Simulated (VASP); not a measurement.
Consider the following.

```
CELL_PARAMETERS angstrom
      1.50316    -2.60355     0.00000
      1.50316     2.60355     0.00000
      0.00000     0.00000     3.29222
ATOMIC_POSITIONS crystal
  Al 0.00000 0.00000 0.00000
  B  0.33333 0.66667 0.50000
  B  0.66667 0.33333 0.46963
```

Method: PBE GGA, VASP's PBE PAW potentials (set 64) (plane waves; VASP). Settings: 600 eV cut-off, 12×12×8 Γ-centred mesh, first-order Methfessel-Paxton smearing of 0.10 eV, potentials Al B.

Task: Predict the energy per atom (σ→0), largest force, band gap (on the k-mesh) with the smallest direct gap where there is one.

Result: 
| Quantity | Value |
|---|---|
| band gap (on the k-mesh) | none (metal, semimetal or under 0.01 eV) |
| energy per atom (σ→0) | -5.751 eV/atom |
| largest force | 0.669 eV/Å |

Total energies compare only between runs with the same potentials, cut-off and functional.

The compound is AlB2 in the AlB2 type structure. This cell was strained or had an atom moved on purpose. The electron count is odd and the run is not spin-polarised, which forces a metal.
